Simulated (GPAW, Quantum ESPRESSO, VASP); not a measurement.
Code comparison for N₂ (P6_3/mmc, 4 atoms in the cell)

Self-consistent single point.

```yaml
crystal:
  lattice:
    - [4.16723, 0.00000, 0.00000]
    - [-2.08361, 3.60893, 0.00000]
    - [0.00000, 0.00000, 7.00600]
  atoms:
    - { symbol: N, position: [0.33333, 0.66667, 0.32893] }
    - { symbol: N, position: [0.66667, 0.33333, 0.67107] }
    - { symbol: N, position: [0.66667, 0.33333, 0.82893] }
    - { symbol: N, position: [0.33333, 0.66667, 0.17107] }
```

Shared settings, as Quantum ESPRESSO writes them: occupations = fixed; K_POINTS = automatic 1 1 1 0 0 0. Potentials and cutoffs stand in the table.

```tsv
code	model	pressure (GPa)	largest force (eV/Å)	cutoff
Quantum ESPRESSO	LDA (PZ), GBRV 1.5 ultrasoft (LDA) pseudopotentials	-0.70	2.055	40 Ry
VASP	LDA (PZ), VASP's LDA PAW potentials (set 64)	-2.83	1.652	400 eV
GPAW	LDA (Perdew-Wang 92), GPAW PAW datasets LDA (gpaw-data 1.0.1)	–	2.890	900 eV
```

A dash marks a value that a program does not give, or that is left out as unsure.

The spread over the programs that give each value: pressure within 2.13 GPa; largest force within 1.238 eV/Å.

The pressure of GPAW is left out: its cutoff lies under the one at which its stress was checked.

On the base mesh (5 5 3 0 0 0) the same programs gave: Quantum ESPRESSO pressure -1.26 GPa, gap on the mesh 6.899 eV; VASP pressure -3.59 GPa.

The values differ from the base mesh's, so the single k-point of the table is not converged. The programs share this mesh but not their potentials and cutoffs, so the spread in force and pressure also holds the effects of those and is no measure of the programs alone.

VASP's run is marked for a possible Pulay error in its stress at this cutoff; no cutoff test was made.

VASP ran the fixed occupations as a Gaussian smearing of 0.01 eV.

The starting cell comes from a database of computed structures (which also holds hypothetical and non-ambient phases and stackings), without a prior relaxation at this level.

Left out of this page: unnamed code, ABINIT, FLEUR and SIESTA (not drawn, or without a comparable value); CP2K (on another mesh).
